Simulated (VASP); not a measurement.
# PtF2: band edges, masses and strain, part 2 of 3

Wanted: where the band edges of PtF2 lie, how heavy the carriers are and how strain moves the gap. The cell is generated by rule, not measured, and may not be a known phase.

VASP 6.6.1, plane waves and PAW; the level of theory is named at each step.

So far: Starting point; Relaxation of the atoms.

**3. Bands on a dense mesh**

Level of this step: PBEsol; plane waves and PAW (Pt, F); invented cell (VASP).

A dense even mesh and a path are solved together, since either alone can miss a band edge.

INCAR

```
SYSTEM = PtF2
PREC = Accurate
ENCUT = 520
EDIFF = 1E-06
NELM = 100
ISMEAR = 0
SIGMA = 0.02
LREAL = .FALSE.
ALGO = Normal
GGA = PS
NBANDS = 25
LASPH = .TRUE.
LORBIT = 11
LWAVE = .FALSE.
LCHARG = .FALSE.
KPAR = 4
ISIF = 2
```

POSCAR

```
PtF2
1.0
    2.9415618190      0.0000000000      0.0000000000
   -1.4707809090      2.5474672620      0.0000000000
    0.0000000000      0.0000000000      5.3017800000
Pt F
1 2
Direct
    0.0000000000      0.0000000000      0.0000000000
    0.3333333330      0.6666666670      0.2753036815
    0.6666666670      0.3333333330      0.7246963185
```

KPOINTS

```
Automatic mesh
0
Gamma
16 16 8
0 0 0
```

KPOINTS_OPT

```
Line mode
24
Line-mode
Reciprocal
  0.00000000   0.00000000   0.00000000 GAMMA
  0.50000000   0.00000000   0.00000000 M

  0.50000000   0.00000000   0.00000000 M
  0.33333333   0.33333333   0.00000000 K

  0.33333333   0.33333333   0.00000000 K
  0.00000000   0.00000000   0.00000000 GAMMA

  0.00000000   0.00000000   0.00000000 GAMMA
  0.00000000   0.00000000   0.50000000 A

  0.00000000   0.00000000   0.50000000 A
  0.50000000   0.00000000   0.50000000 L

  0.50000000   0.00000000   0.50000000 L
  0.33333333   0.33333333   0.50000000 H

  0.33333333   0.33333333   0.50000000 H
  0.00000000   0.00000000   0.50000000 A

  0.50000000   0.00000000   0.50000000 L
  0.50000000   0.00000000   0.00000000 M

  0.33333333   0.33333333   0.00000000 K
  0.33333333   0.33333333   0.50000000 H
```

PAW data sets: Pt and F (PBE family, release 64).

Started as:

```
$ mpirun -np 4 vasp_std
```

The program printed:

```text
[banner, memory and clock lines left out]
running    4 mpi-ranks, on    1 nodes
 distrk:  each k-point on    1 cores,    4 groups
 distr:  one band on    1 cores,    1 groups

 POSCAR found type information on POSCAR PtF
 POSCAR found :  2 types and       3 ions
 [... a notice as in an earlier step ...]

 LDA part: xc-table for (Slater+PW92), standard interpolation
 POSCAR, INCAR and KPOINTS ok, starting setup
 FFT: planning ... GRIDC
 FFT: planning ... GRID_SOFT
 FFT: planning ... GRID
 WAVECAR not read
 entering main loop
       N       E                     dE             d eps       ncg     rms          rms(c)
DAV:   1     0.135884171173E+03    0.13588E+03   -0.12965E+04 10810   0.917E+02
DAV:   2    -0.830795997068E+01   -0.14419E+03   -0.13867E+03 12885   0.243E+02
DAV:   3    -0.130606526542E+02   -0.47527E+01   -0.47134E+01 12936   0.407E+01
DAV:   4    -0.130899832299E+02   -0.29331E-01   -0.29327E-01 12897   0.349E+00
DAV:   5    -0.130902741108E+02   -0.29088E-03   -0.29088E-03 13247   0.356E-01    0.168E+01
DAV:   6    -0.118446740676E+02    0.12456E+01   -0.85371E+00 11690   0.228E+01    0.154E+01
DAV:   7    -0.113202157715E+02    0.52446E+00   -0.16148E+00 11650   0.120E+01    0.903E+00
DAV:   8    -0.113061102437E+02    0.14106E-01   -0.31486E-01 12263   0.421E+00    0.920E-01
DAV:   9    -0.112968942983E+02    0.92159E-02   -0.16069E-02 11792   0.966E-01    0.411E-01
DAV:  10    -0.112938782792E+02    0.30160E-02   -0.60609E-03 12218   0.614E-01    0.937E-02
DAV:  11    -0.112938317772E+02    0.46502E-04   -0.22237E-04 12993   0.117E-01    0.313E-02
DAV:  12    -0.112938321755E+02   -0.39829E-06   -0.33103E-05 12314   0.445E-02    0.957E-03
DAV:  13    -0.112938328438E+02   -0.66831E-06   -0.25748E-06 12212   0.107E-02
   1 F= -.11293833E+02 E0= -.11293065E+02  d E =-.153524E-02
 Start KPOINTS_OPT (optional k-point list driver)
k-point batch [1-213\216]
       N       E                     dE             ncg
DAV:   1     0.123649855947E+05   -0.14431E+06    10722
DAV:   2    -0.183317956873E+05   -0.30697E+05    12867
DAV:   3    -0.193192441846E+05   -0.98745E+03    12825
DAV:   4    -0.193264486692E+05   -0.72045E+01    13182
DAV:   5    -0.193265428171E+05   -0.94148E-01    13170
DAV:   6    -0.193265446656E+05   -0.18485E-02    13726
DAV:   7    -0.193265447043E+05   -0.38732E-04    12475
DAV:   8    -0.193265447053E+05   -0.99885E-06    10594
k-point batch [214-216\216]
       N       E                     dE             ncg
DAV:   1     0.159625201839E+06   -0.33703E+04      150
DAV:   2     0.159189576290E+06   -0.43563E+03      187
DAV:   3     0.159176178553E+06   -0.13398E+02      170
DAV:   4     0.159176077101E+06   -0.10145E+00      164
DAV:   5     0.159176075691E+06   -0.14102E-02      169
DAV:   6     0.159176075662E+06   -0.29023E-04      164
DAV:   7     0.159176075661E+06   -0.70911E-06      169
```

Run time: 92 s. Hardware: 4 MPI ranks of Intel Xeon Platinum 8259CL at 2.50GHz (Skylake/Cascade Lake), shared host; peak memory 1.6 GiB; 5.5 min of CPU time.

OUTCAR, selected parts (step 3):

```text
The static configuration has the point symmetry D_3d.

 Found    213 irreducible k-points:

   k-points           NKPTS =    213   k-points in BZ     NKDIM =    213   number of bands    NBANDS=     25

   NELECT =      24.0000    total number of electrons

 E-fermi :   3.4237

 k-point     1 :       0.0000    0.0000    0.0000
  band No.  band energies     occupation
    ...
      9       0.5808      2.00000
     10       1.1940      2.00000
     11       1.1940      2.00000
     12       3.0910      2.00000
     13       3.0910      2.00000
     14       3.6311      0.00000
     15      10.7563      0.00000
     16      14.0532      0.00000
     17      21.0587      0.00000
     18      22.3863      0.00000
    ...

 k-point     2 :       0.0625    0.0000    0.0000
  band No.  band energies     occupation
    ...
      9       0.6147      2.00000
     10       1.1759      2.00000
     11       1.2576      2.00000
     12       3.0899      2.00000
     13       3.1138      2.00000
     14       3.8035      0.00000
     15      10.9623      0.00000
     16      14.0757      0.00000
     17      21.1160      0.00000
     18      21.7723      0.00000
    ...

  Total        1.4218036      1.4218036     -0.0141684      0.0000000      0.0000000     -0.0000000
  in kB       57.3379146     57.3379146     -0.5713784      0.0000000      0.0000000     -0.0000000
  external PRESSURE =      38.0348169 kB  Pullay stress =       0.0000000 kB

 POSITION                                       TOTAL-FORCE (eV/Angst)
 -----------------------------------------------------------------------------------
      0.00000      0.00000      0.00000         0.000000      0.000000     -0.000000
     -0.00000      1.69831      1.45960        -0.000000     -0.000000     -0.002243
      1.47078      0.84916      3.84218        -0.000000      0.000000      0.002243
 -----------------------------------------------------------------------------------
    total drift:                                0.000000     -0.000000     -0.000000

  FREE ENERGIE OF THE ION-ELECTRON SYSTEM (eV)
  ---------------------------------------------------
  free  energy   TOTEN  =       -11.2938328438 eV

  energy  without entropy=      -11.2922976066  energy(sigma->0) =      -11.29306523

 total charge
# of ion       s       p       d       tot
------------------------------------------
    1        0.409   0.383   8.032   8.824
    2        1.751   4.217   0.000   5.968
    3        1.751   4.217   0.000   5.968
--------------------------------------------------
tot          3.911   8.817   8.032  20.760

[... 5 parts as in an earlier step ...]

[... 7 further parts left out ...]
```

Numbers from this step:

* SCF cycles: 13
* bands: 25
* irreducible k-points: 213
* free energy (TOTEN): -11.29 eV
* Fermi energy: 3.424 eV
* pressure: 3.803 GPa

Electronic bands along the path, in eV, zero at the Fermi level; # counts the bands kept:

| point | #6 | #7 | #8 | #9 | #10 | #11 | #12 | #13 |
| --- | --- | --- | --- | --- | --- | --- | --- | --- |
| Γ | -4.01 | -2.84 | -2.23 | -2.23 | -0.33 | -0.33 | 0.21 | 7.33 |
| 0.48 of the way | -4.45 | -2.99 | -1.83 | -1.48 | -0.24 | -0.06 | 1.95 | 9.74 |
| M | -4.54 | -3.52 | -0.43 | -0.37 | 0.05 | 0.26 | 5.34 | 6.33 |
| 0.52 of the way | -5.02 | -2.70 | -0.94 | -0.61 | 0.07 | 0.08 | 6.40 | 6.73 |
| K | -5.01 | -1.64 | -1.64 | -1.02 | 0.04 | 0.04 | 6.56 | 9.36 |
| 0.48 of the way | -4.61 | -2.46 | -2.33 | -0.80 | -0.17 | 0.00 | 2.71 | 10.78 |
| Γ | -4.01 | -2.84 | -2.23 | -2.23 | -0.33 | -0.33 | 0.21 | 7.33 |
| 0.52 of the way | -4.05 | -2.69 | -2.23 | -2.23 | -0.31 | -0.31 | 0.64 | 6.52 |
| A | -4.09 | -2.61 | -2.23 | -2.23 | -0.28 | -0.28 | 1.05 | 5.90 |
| 0.52 of the way | -4.42 | -3.03 | -1.60 | -1.35 | -0.46 | -0.04 | 2.39 | 8.50 |
| L | -4.37 | -3.59 | -0.44 | -0.40 | 0.03 | 0.19 | 5.36 | 6.21 |
| 0.48 of the way | -4.96 | -2.92 | -0.92 | -0.58 | 0.14 | 0.18 | 6.34 | 6.55 |
| H | -5.31 | -1.76 | -1.76 | -1.01 | 0.25 | 0.25 | 6.60 | 9.38 |
| 0.48 of the way | -4.77 | -2.43 | -2.37 | -0.76 | -0.29 | -0.04 | 2.83 | 9.12 |
| A | -4.09 | -2.61 | -2.23 | -2.23 | -0.28 | -0.28 | 1.05 | 5.90 |
| jump to L | -4.37 | -3.59 | -0.44 | -0.40 | 0.03 | 0.19 | 5.36 | 6.21 |
| 0.52 of the way | -4.46 | -3.54 | -0.43 | -0.38 | 0.03 | 0.23 | 5.34 | 6.28 |
| M | -4.54 | -3.52 | -0.43 | -0.37 | 0.05 | 0.26 | 5.34 | 6.33 |
| jump to K | -5.01 | -1.64 | -1.64 | -1.02 | 0.04 | 0.04 | 6.56 | 9.36 |
| 0.48 of the way | -5.13 | -1.70 | -1.70 | -1.02 | 0.14 | 0.14 | 6.58 | 9.37 |
| H | -5.31 | -1.76 | -1.76 | -1.01 | 0.25 | 0.25 | 6.60 | 9.38 |

Of the projections kept (Pt, F), the largest for each band there; the rest of the weight can lie on other orbitals:

| point | #6 | #7 | #8 | #9 | #10 | #11 | #12 | #13 |
| --- | --- | --- | --- | --- | --- | --- | --- | --- |
| Γ | F 0.99 | Pt 0.72 | Pt 0.92 | Pt 0.92 | Pt 0.73 | Pt 0.73 | Pt 0.69 | Pt 0.79 |
| M | F 0.96 | Pt 0.82 | Pt 0.95 | Pt 0.85 | Pt 0.65 | Pt 0.75 | Pt 0.74 | Pt 0.81 |
| K | F 0.92 | Pt 0.75 | Pt 0.75 | Pt 0.91 | Pt 0.73 | Pt 0.73 | Pt 0.77 | Pt 0.85 |
| Γ | F 0.99 | Pt 0.72 | Pt 0.92 | Pt 0.92 | Pt 0.73 | Pt 0.73 | Pt 0.69 | Pt 0.79 |
| A | F 0.99 | Pt 0.72 | Pt 0.92 | Pt 0.92 | Pt 0.71 | Pt 0.71 | Pt 0.55 | Pt 0.67 |
| L | F 0.96 | Pt 0.84 | Pt 0.95 | Pt 0.86 | Pt 0.65 | Pt 0.77 | Pt 0.76 | Pt 0.83 |

At 3.8 GPa the cell is away from the equilibrium volume of this level: left free, it would expand.

**4. Bands with spin-orbit coupling**

This step: PBEsol, spin-orbit coupling; plane waves and PAW (Pt, F); invented cell (VASP 6.6.1).

Spin-orbit coupling can split and shift the band edges, more so for heavy elements, so the bands are solved again with spinors.

Changes to INCAR since step 3:

```diff
@@ -10,4 +10,9 @@
 GGA = PS
-NBANDS = 25
+LNONCOLLINEAR = .TRUE.
+MAGMOM = 0 0 0 0 0 0 0 0 0
+NBANDS = 36
+GGA_COMPAT = .FALSE.
 LASPH = .TRUE.
+LSORBIT = .TRUE.
+LMAXMIX = 4
 LORBIT = 11
```

POSCAR is that of step 3.

KPOINTS

```
Automatic mesh
0
Gamma
10 10 6
0 0 0
```

Changes to KPOINTS_OPT since step 3:

```diff
@@ -1,3 +1,3 @@
 Line mode
-24
+16
 Line-mode
```

Started as:

```
$ mpirun -np 4 vasp_ncl
```

The program printed:

```text
[... set-up lines as in an earlier step ...]
 entering main loop
       N       E                     dE             d eps       ncg     rms          rms(c)
DAV:   1     0.163019353100E+03    0.16302E+03   -0.13125E+04  5224   0.129E+03
DAV:   2    -0.589898004199E+01   -0.16892E+03   -0.16012E+03  5856   0.320E+02
DAV:   3    -0.138650163056E+02   -0.79660E+01   -0.78078E+01  6024   0.679E+01
DAV:   4    -0.139282080487E+02   -0.63192E-01   -0.63146E-01  5812   0.651E+00
DAV:   5    -0.139288048219E+02   -0.59677E-03   -0.59676E-03  5636   0.640E-01    0.199E+01
DAV:   6    -0.124053955919E+02    0.15234E+01   -0.61987E+00  5768   0.329E+01    0.168E+01
DAV:   7    -0.119905435295E+02    0.41485E+00   -0.14094E+00  5760   0.177E+01    0.105E+01
DAV:   8    -0.119600972936E+02    0.30446E-01   -0.37340E-01  5800   0.664E+00    0.233E+00
DAV:   9    -0.119530643778E+02    0.70329E-02   -0.21757E-02  5624   0.150E+00    0.619E-01
DAV:  10    -0.119495019109E+02    0.35625E-02   -0.34002E-03  5812   0.679E-01    0.229E-01
DAV:  11    -0.119486030820E+02    0.89883E-03   -0.30217E-03  5892   0.550E-01    0.482E-02
DAV:  12    -0.119486196332E+02   -0.16551E-04   -0.20421E-04  5704   0.124E-01    0.271E-02
DAV:  13    -0.119486171385E+02    0.24947E-05   -0.90125E-06  5988   0.279E-02    0.916E-03
DAV:  14    -0.119486185909E+02   -0.14523E-05   -0.62701E-06  5784   0.235E-02    0.580E-03
DAV:  15    -0.119486181027E+02    0.48813E-06   -0.16060E-06  4544   0.125E-02
   1 F= -.11948618E+02 E0= -.11948237E+02  d E =-.761908E-03  mag=     0.0000     0.0000     0.0000
 Start KPOINTS_OPT (optional k-point list driver)
k-point batch [1-72\144]
       N       E                     dE             ncg
DAV:   1     0.622889319996E+04   -0.28578E+05     5192
DAV:   2    -0.602040792742E+04   -0.12249E+05     5944
DAV:   3    -0.655685551684E+04   -0.53645E+03     5876
DAV:   4    -0.656152826035E+04   -0.46727E+01     5900
DAV:   5    -0.656159022894E+04   -0.61969E-01     5764
DAV:   6    -0.656159159126E+04   -0.13623E-02     5908
DAV:   7    -0.656159162783E+04   -0.36575E-04     5772
DAV:   8    -0.656159162873E+04   -0.89190E-06     4016
k-point batch [73-144\144]
       N       E                     dE             ncg
DAV:   1     0.563474496596E+04   -0.60452E+05     5200
DAV:   2    -0.598474796724E+04   -0.11619E+05     5884
DAV:   3    -0.652803648655E+04   -0.54329E+03     6036
DAV:   4    -0.653318748947E+04   -0.51510E+01     5888
DAV:   5    -0.653325569027E+04   -0.68201E-01     5864
DAV:   6    -0.653325719714E+04   -0.15069E-02     5960
DAV:   7    -0.653325723746E+04   -0.40318E-04     5888
DAV:   8    -0.653325723843E+04   -0.97706E-06     3936
```

The job ended after 2.9 min (4 MPI ranks; peak memory 1.7 GiB; 10 min of CPU time).

OUTCAR, selected parts (step 4):

```text
The static configuration has the point symmetry D_3d.

 Found     72 irreducible k-points:

   k-points           NKPTS =     72   k-points in BZ     NKDIM =     72   number of bands    NBANDS=     36

   NELECT =      24.0000    total number of electrons

 E-fermi :   3.5566

 k-point     1 :       0.0000    0.0000    0.0000
  band No.  band energies     occupation
    ...
     22       1.3695      1.00000
     23       3.0003      1.00000
     24       3.0003      1.00000
     25       3.2710      1.00000
     26       3.2710      1.00000
     27       3.6681      0.00000
     28       3.6681      0.00000
     29      10.6514      0.00000
     30      10.6514      0.00000
     31      14.1248      0.00000
    ...

 k-point     2 :       0.1000    0.0000    0.0000
  band No.  band energies     occupation
    ...
     22       1.4536      1.00000
     23       3.0530      1.00000
     24       3.0530      1.00000
     25       3.2950      1.00000
     26       3.2950      1.00000
     27       4.0691      0.00000
     28       4.0691      0.00000
     29      11.1635      0.00000
     30      11.1635      0.00000
     31      14.1856      0.00000
    ...

  Total        1.1753863      1.1753863      1.2875899      0.0000000     -0.0000000      0.0000000
  in kB       47.4004971     47.4004971     51.9253981      0.0000000     -0.0000000      0.0000000
  external PRESSURE =      48.9087975 kB  Pullay stress =       0.0000000 kB

 POSITION                                       TOTAL-FORCE (eV/Angst)
 -----------------------------------------------------------------------------------
      0.00000      0.00000      0.00000        -0.000000      0.000000      0.000000
     -0.00000      1.69831      1.45960         0.000000      0.000000      0.403049
      1.47078      0.84916      3.84218        -0.000000      0.000000     -0.403049
 -----------------------------------------------------------------------------------
    total drift:                                0.000000     -0.000000     -0.000000

  FREE ENERGIE OF THE ION-ELECTRON SYSTEM (eV)
  ---------------------------------------------------
  free  energy   TOTEN  =       -11.9486181027 eV

  energy  without entropy=      -11.9478561946  energy(sigma->0) =      -11.94823715

 Spin-Orbit-Coupling matrix elements
 Ion:    1  E_soc:     -1.1242086
 Ion:    2  E_soc:      0.0018075
 Ion:    3  E_soc:      0.0018075

 total charge
# of ion       s       p       d       tot
------------------------------------------
    1        0.422   0.397   7.975   8.795
    2        1.751   4.225   0.000   5.976
    3        1.751   4.225   0.000   5.976
--------------------------------------------------
tot          3.924   8.847   7.975  20.746

 magnetization (x)
# of ion       s       p       d       tot
------------------------------------------
    1       -0.000   0.000   0.000  -0.000
    2       -0.000   0.000   0.000  -0.000
    3       -0.000  -0.000   0.000  -0.000
--------------------------------------------------
tot         -0.000  -0.000   0.000  -0.000

 magnetization (y)
# of ion       s       p       d       tot
------------------------------------------
    1        0.000   0.000  -0.000  -0.000
    2        0.000   0.000   0.000   0.000
    3        0.000   0.000   0.000   0.000
--------------------------------------------------
tot          0.000   0.000  -0.000   0.000

 magnetization (z)
# of ion       s       p       d       tot
------------------------------------------
    1        0.000   0.000   0.000   0.000
    2        0.000   0.000   0.000   0.000
    3        0.000   0.000   0.000   0.000
--------------------------------------------------
tot          0.000   0.000   0.000   0.000

[... 7 parts as in an earlier step ...]

[... 5 further parts left out ...]
```

Numbers from this step:

```
SCF cycles              : 15
bands                   : 36
irreducible k-points    : 72
free energy (TOTEN)     : -11.95 eV
energy at zero smearing : -11.95 eV
Fermi energy            : 3.557 eV
pressure                : 4.891 GPa
```

The spin moment in the PAW sphere vanishes on all atoms.

On-site spin-orbit energy by atom:

| atom | on-site spin-orbit energy (eV) |
| --- | --- |
| Pt1 | -1.12 |
| F2 | 0.00 |
| F3 | 0.00 |

The electronic bands at the labelled points (eV, zero at the Fermi level; # counts the bands kept):

| point | #17 | #18 | #19 | #20 | #21 | #22 | #23 | #24 |
| --- | --- | --- | --- | --- | --- | --- | --- | --- |
| Γ | -2.19 | -2.19 | -0.56 | -0.56 | -0.29 | -0.29 | 0.11 | 0.11 |
| 0.47 of the way | -1.65 | -1.65 | -0.32 | -0.32 | -0.10 | -0.10 | 1.75 | 1.75 |
| M | -0.54 | -0.54 | 0.18 | 0.18 | 0.32 | 0.32 | 5.03 | 5.03 |
| 0.47 of the way | -0.81 | -0.81 | 0.10 | 0.10 | 0.17 | 0.17 | 6.15 | 6.15 |
| K | -1.22 | -1.22 | 0.01 | 0.01 | 0.06 | 0.06 | 6.37 | 6.37 |
| 0.47 of the way | -1.12 | -1.12 | -0.26 | -0.26 | 0.08 | 0.08 | 2.64 | 2.64 |
| Γ | -2.19 | -2.19 | -0.56 | -0.56 | -0.29 | -0.29 | 0.11 | 0.11 |
| 0.53 of the way | -2.15 | -2.15 | -0.49 | -0.49 | -0.26 | -0.26 | 0.54 | 0.54 |
| A | -2.14 | -2.14 | -0.46 | -0.46 | -0.24 | -0.24 | 0.92 | 0.92 |
| 0.53 of the way | -1.43 | -1.43 | -0.45 | -0.45 | -0.08 | -0.08 | 2.29 | 2.29 |
| L | -0.57 | -0.57 | 0.16 | 0.16 | 0.26 | 0.26 | 5.04 | 5.04 |
| 0.47 of the way | -0.82 | -0.82 | 0.17 | 0.17 | 0.22 | 0.22 | 6.13 | 6.13 |
| H | -1.25 | -1.25 | 0.20 | 0.20 | 0.27 | 0.27 | 6.41 | 6.41 |
| 0.47 of the way | -1.13 | -1.13 | -0.21 | -0.21 | -0.06 | -0.06 | 2.74 | 2.74 |
| A | -2.14 | -2.14 | -0.46 | -0.46 | -0.24 | -0.24 | 0.92 | 0.92 |
| jump to L | -0.57 | -0.57 | 0.16 | 0.16 | 0.26 | 0.26 | 5.04 | 5.04 |
| 0.53 of the way | -0.55 | -0.55 | 0.17 | 0.17 | 0.29 | 0.29 | 5.03 | 5.03 |
| M | -0.54 | -0.54 | 0.18 | 0.18 | 0.32 | 0.32 | 5.03 | 5.03 |
| jump to K | -1.22 | -1.22 | 0.01 | 0.01 | 0.06 | 0.06 | 6.37 | 6.37 |
| 0.47 of the way | -1.24 | -1.24 | 0.10 | 0.10 | 0.16 | 0.16 | 6.39 | 6.39 |
| H | -1.25 | -1.25 | 0.20 | 0.20 | 0.27 | 0.27 | 6.41 | 6.41 |

Of the projections kept (Pt, F), the largest for each band there; the rest of the weight can lie on other orbitals:

| point | #17 | #18 | #19 | #20 | #21 | #22 | #23 | #24 |
| --- | --- | --- | --- | --- | --- | --- | --- | --- |
| Γ | Pt 0.92 | Pt 0.92 | Pt 0.66 | Pt 0.66 | Pt 0.76 | Pt 0.76 | Pt 0.70 | Pt 0.70 |
| M | Pt 0.86 | Pt 0.86 | Pt 0.70 | Pt 0.70 | Pt 0.79 | Pt 0.79 | Pt 0.73 | Pt 0.73 |
| K | Pt 0.83 | Pt 0.83 | Pt 0.75 | Pt 0.75 | Pt 0.73 | Pt 0.73 | Pt 0.77 | Pt 0.77 |
| Γ | Pt 0.92 | Pt 0.92 | Pt 0.66 | Pt 0.66 | Pt 0.76 | Pt 0.76 | Pt 0.70 | Pt 0.70 |
| A | Pt 0.90 | Pt 0.90 | Pt 0.66 | Pt 0.66 | Pt 0.75 | Pt 0.75 | Pt 0.55 | Pt 0.55 |
| L | Pt 0.85 | Pt 0.85 | Pt 0.72 | Pt 0.72 | Pt 0.80 | Pt 0.80 | Pt 0.76 | Pt 0.76 |

Force by atom:

| atom | x (eV/Å) | y (eV/Å) | z (eV/Å) | size |
| --- | --- | --- | --- | --- |
| Pt1 | 0.000 | 0.000 | 0.000 | 0.000 |
| F2 | 0.000 | 0.000 | 0.403 | 0.403 |
| F3 | 0.000 | 0.000 | -0.403 | 0.403 |

Forces of up to 0.40 eV/Å remain, so this geometry is not at rest at this level.

(Part 2 of 3 ends here.)

[Lines on the potential files, build, host, timing and source positions are cut from VASP's logs without a mark.]

[Logs are printed without paths, hosts, clocks, repeated set-up lines and the standing remarks that a program may print on its own settings, such as how far it seeks lower states.]

[Hosts, paths, dates, database ids (printed as entryN), source tags and the programs' standing remarks are cut or masked in the printed files.]

[In band tables of VASP the shares of atoms and orbitals are scaled to a sum of 1 inside the atoms' spheres.]
